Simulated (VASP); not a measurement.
**SiRh (space group Pnma): computed properties**

Computed with r2SCAN meta-GGA, VASP's PBE PAW potentials (set 64) (plane waves; VASP).

For SiRh, the space group is Pnma (62) and the cell is a = 5.541 Å, b = 3.082 Å, c = 6.388 Å, α = β = γ = 90.00°. The volume per atom comes out as 13.64 Å^3/atom and the band gap (over mesh and band path) comes out as none (metal, semimetal or under 0.01 eV). The density is 7.98 g/cm³.

```cif
data_Rh4Si4
_chemical_formula_sum 'Si4 Rh4'
_space_group_name_H-M_alt 'P 1'
_space_group_IT_number 1
_cell_length_a 5.54087
_cell_length_b 3.08168
_cell_length_c 6.38834
_cell_angle_alpha 90.000
_cell_angle_beta 90.000
_cell_angle_gamma 90.000
loop_
_space_group_symop_operation_xyz
  'x, y, z'
loop_
_atom_site_label
_atom_site_type_symbol
_atom_site_fract_x
_atom_site_fract_y
_atom_site_fract_z
_atom_site_occupancy
Si1 Si 0.18366 0.25000 0.44366 1
Si2 Si 0.81634 0.75000 0.55634 1
Si3 Si 0.31634 0.75000 0.94366 1
Si4 Si 0.68366 0.25000 0.05634 1
Rh1 Rh 0.00216 0.25000 0.79735 1
Rh2 Rh 0.99784 0.75000 0.20265 1
Rh3 Rh 0.49784 0.75000 0.29735 1
Rh4 Rh 0.50216 0.25000 0.70265 1
```

The structure comes from a computed database's SiRh entry (Pnma); how it stands against other phases isn't given here. It was relaxed first. Symmetry was kept, so distortions that lower it aren't found.
